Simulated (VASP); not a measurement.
All values below come from PBE GGA, VASP's PBE PAW potentials (set 64) (plane waves; VASP).

VASP ran on this input.

**INCAR**
```
LREAL = .FALSE.   ! projection in real space or not
GGA = PE
SIGMA = 0.05
LASPH = .TRUE.   ! aspherical one-centre terms
ALGO = Normal
PREC = Accurate
SYSTEM = Ga3InAs4
ENCUT = 400
LWAVE = .FALSE.
LMAXMIX = 4   ! l cut-off of mixed one-centre charges
ISMEAR = 0
ICHARG = 11   ! fixed density
NELM = 100   ! most electronic steps
EDIFF = 1E-6
LCHARG = .FALSE.
```

**KPOINTS**
```
k-points along high-symmetry lines
15
Line-mode
Reciprocal
  0.000000   0.000000   0.000000 ! GAMMA
  0.000000   0.500000   0.000000 ! X

  0.000000   0.500000   0.000000 ! X
  0.500000   0.500000   0.000000 ! M

  0.500000   0.500000   0.000000 ! M
  0.000000   0.000000   0.000000 ! GAMMA

  0.000000   0.000000   0.000000 ! GAMMA
  0.500000   0.500000   0.500000 ! R

  0.500000   0.500000   0.500000 ! R
  0.000000   0.500000   0.000000 ! X

  0.500000   0.500000   0.500000 ! R
  0.500000   0.500000   0.000000 ! M
```

POSCAR:
```
Ga3InAs4
1
    5.8593762691     0.0000000000    -0.0000000000
   -0.0000000000     5.8593762691    -0.0000000000
    0.0000000000    -0.0000000000     5.8593762691
In As Ga
1 4 3
Direct
  0.0000000000   0.0000000000   0.0000000000
  0.2591543105   0.2591543105   0.2591543105
  0.7408456895   0.7408456895   0.2591543105
  0.7408456895   0.2591543105   0.7408456895
  0.2591543105   0.7408456895   0.7408456895
  0.5000000000   0.5000000000   0.0000000000
  0.5000000000   0.0000000000   0.5000000000
  0.0000000000   0.5000000000   0.5000000000
```

POTCAR, in this order: In_d As Ga_d (PBE.64 set). Program: vasp_std. Read from the step before: CHGCAR.

Output

OUTCAR:
```
 ion  position               nearest neighbor table
   1  0.000  0.000  0.000-   2 2.63   3 2.63   4 2.63   5 2.63
   2  0.259  0.259  0.259-   6 2.51   7 2.51   8 2.51   1 2.63
   3  0.741  0.741  0.259-   6 2.51   7 2.51   8 2.51   1 2.63
   4  0.741  0.259  0.741-   6 2.51   7 2.51   8 2.51   1 2.63
   5  0.259  0.741  0.741-   6 2.51   7 2.51   8 2.51   1 2.63
   6  0.500  0.500  0.000-   2 2.51   3 2.51   4 2.51   5 2.51
   7  0.500  0.000  0.500-   2 2.51   3 2.51   4 2.51   5 2.51
   8  0.000  0.500  0.500-   2 2.51   3 2.51   4 2.51   5 2.51
  LATTYP: Found a simple cubic cell.
 ALAT       =     5.8593762691
 Subroutine PRICEL returns:
 Original cell was already a primitive cell.
 Subroutine GETGRP returns: Found 24 space group operations
The static configuration has the point symmetry T_d .
The dynamic configuration has the point symmetry T_d .
 Subroutine INISYM returns: Found 24 space group operations
   k-points           NKPTS =     90   k-points in BZ     NKDIM =     90   number of bands    NBANDS=     43
   number of dos      NEDOS =    301   number of ions     NIONS =      8
   total plane-waves  NPLWV =  64000
   dimension x,y,z NGX =    40 NGY =   40 NGZ =   40
   dimension x,y,z NGXF=    80 NGYF=   80 NGZF=   80
   ions per type =               1   4   3
   PREC   = accura    normal or accurate (medium, high low for compatibility)
   ISTART =      0    job   : 0-new  1-cont  2-samecut
   ICHARG =     11    charge: 1-file 2-atom 10-const
   ISPIN  =      1    spin polarized calculation?
   LNONCOLLINEAR =      F non collinear calculations
   LSORBIT =      F    spin-orbit coupling
   INIWAV =      1    electr: 0-lowe 1-rand  2-diag
   ENCUT  =  400.0 eV  29.40 Ry    5.42 a.u.   9.56  9.56  9.56*2*pi/ulx,y,z
   NELM   =    100;   NELMIN=  2; NELMDL= -5     # of ELM steps
   EDIFF  = 0.1E-05   stopping-criterion for ELM
   LREAL  =      F    real-space projection
   NLSPLINE    = F    spline interpolate recip. space projectors
   LMAXMIX     =    4 max onsite mixed and CHGCAR
   VOSKOWN=      0    Vosko Wilk Nusair interpolation
   EDIFFG = 0.1E-04   stopping-criterion for IOM
   NSW    =      0    number of steps for IOM
   NBLOCK =      1;   KBLOCK =      1    inner block; outer block
   IBRION =     -1    ionic relax: 0-MD 1-quasi-New 2-CG
   NFREE  =      0    steps in history (QN), initial steepest desc. (CG)
   ISIF   =      2    stress and relaxation
   ISYM   =      2    0-nonsym 1-usesym 2-fastsym
   TEIN   =    0.0    initial temperature
   TEBEG  =    0.0;   TEEND  =   0.0 temperature during run
   SMASS  =  -3.00    Nose mass-parameter (am)
   PSTRESS=    0.0 pullay stress
   NELECT =      72.0000    total number of electrons
   EFERMI =   0.00;   METHOD = LEGACY
   ISMEAR =     0;   SIGMA  =   0.05  broadening in eV -4-tet -1-fermi 0-gaus
   IALGO  =     38    algorithm
   LDIAG  =      T    sub-space diagonalisation (order eigenvalues)
   IMIX   =      4    mixing-type and parameters
     AMIX     =   0.40;   BMIX     =  1.00
     AMIX_MAG =   1.60;   BMIX_MAG =  1.00
     AMIN     =   0.10
   GGA     = PE    functional components
   VOSKOWN =     0    Vosko Wilk Nusair interpolation
   LHFCALC =     F    Hartree Fock is set to
   LHFONE  =     F    Hartree Fock one center treatment
   AEXX    =    0.0000 exact exchange contribution
   IVDW    =     0    specifies the selected vdW correction
   LEPSILON=     F    determine dielectric tensor
   LRPA    =     F    only Hartree local field effects (RPA)
  energy-cutoff  :      400.00
  volume of cell :      201.17
      direct lattice vectors                 reciprocal lattice vectors
     5.859376269  0.000000000  0.000000000     0.170666630  0.000000000  0.000000000
     0.000000000  5.859376269  0.000000000     0.000000000  0.170666630  0.000000000
     0.000000000  0.000000000  5.859376269     0.000000000  0.000000000  0.170666630
 k-point     1 :   0.0000 0.0000 0.0000  plane waves:    3743
 k-point     2 :   0.0000 0.0357 0.0000  plane waves:    3735
 k-point     3 :   0.0000 0.0714 0.0000  plane waves:    3727
 k-point     4 :   0.0000 0.1071 0.0000  plane waves:    3715
...
```

File OSZICAR:
```
       N       E                     dE             d eps       ncg     rms          rms(c)
DAV:   1     0.587053576457E+03    0.58705E+03   -0.28375E+04  7913   0.187E+03
DAV:   2     0.617142864144E+02   -0.52534E+03   -0.51356E+03  8330   0.502E+02
DAV:   3    -0.248399387090E+02   -0.86554E+02   -0.83641E+02  9001   0.173E+02
DAV:   4    -0.304633962225E+02   -0.56235E+01   -0.54904E+01  9668   0.422E+01
DAV:   5    -0.306604133926E+02   -0.19702E+00   -0.19609E+00 11735   0.794E+00
DAV:   6    -0.306656057452E+02   -0.51924E-02   -0.51826E-02 10164   0.109E+00
DAV:   7    -0.306658101079E+02   -0.20436E-03   -0.20423E-03 13024   0.217E-01
DAV:   8    -0.306658139910E+02   -0.38831E-05   -0.38827E-05 10277   0.252E-02
DAV:   9    -0.306658140781E+02   -0.87150E-07   -0.87481E-07  6446   0.455E-03
   1 F= -.30665814E+02 E0= -.30664118E+02  d E =-.339283E-02
```

**OUTCAR**
```
 val. band max:        3.6097931795   @ k =   0.0000   0.0000   0.0000

 cond. band min:       3.8223838692   @ k =   0.0000   0.0357   0.0000



 k-point     1 :       0.0000    0.0000    0.0000
  band No.  band energies     occupation
      1     -11.1916      2.00000
      2     -11.1916      2.00000
      3     -11.1916      2.00000
      4     -11.1179      2.00000
      5     -11.1179      2.00000
      6     -11.1179      2.00000
      7     -11.0894      2.00000
      8     -11.0894      2.00000
      9     -11.0894      2.00000
     10     -11.0820      2.00000
     11     -11.0820      2.00000
     12     -11.0761      2.00000
     13     -11.0636      2.00000
     14     -11.0526      2.00000
     15     -11.0526      2.00000
     16     -10.6563      2.00000
     17     -10.6563      2.00000
     18     -10.6563      2.00000
     19     -10.5451      2.00000
     20     -10.5451      2.00000
     21      -8.5250      2.00000
     22      -6.3727      2.00000
     23      -6.3727      2.00000
     24      -6.3727      2.00000
     25      -2.9407      2.00000
     26      -2.9407      2.00000
     27      -2.2610      2.00000
     28       1.1441      2.00000
     29       1.1441      2.00000
     30       1.1441      2.00000
     31       1.2598      2.00000
     32       1.2598      2.00000
     33       1.2598      2.00000
     34       3.4624      2.00000
     35       3.6098      1.54247
     36       3.6098      1.54247
     37       3.6098      1.54247
     38       5.2028      0.00000
     39       5.2028      0.00000
     40       5.2028      0.00000
     41       5.2632      0.00000
     42       5.4654      0.00000
     43       5.4654      0.00000

 k-point     2 :       0.0000    0.0357    0.0000
  band No.  band energies     occupation
      1     -11.1915      2.00000
      2     -11.1915      2.00000
      3     -11.1915      2.00000
      4     -11.1182      2.00000
      5     -11.1179      2.00000
      6     -11.1179      2.00000
...
```

The density is held fixed in this step, so its total energy and stress have no physical meaning. Unless said otherwise, spin-orbit coupling is left out, though it shifts the bands of the heavy elements here.

The printed band edges don't mark a gap: the threefold level at Γ (bands 35 to 37) is only partly filled, so PBE makes this cell a zero-gap metal. Real GaAs-InAs alloys are semiconductors, whose gaps PBE underestimates.

The structure was generated: Ga3InAs4 was put into an ordered model structure (P-43m), which need not be its known phase. It was relaxed first, which changed the volume by +6 %.
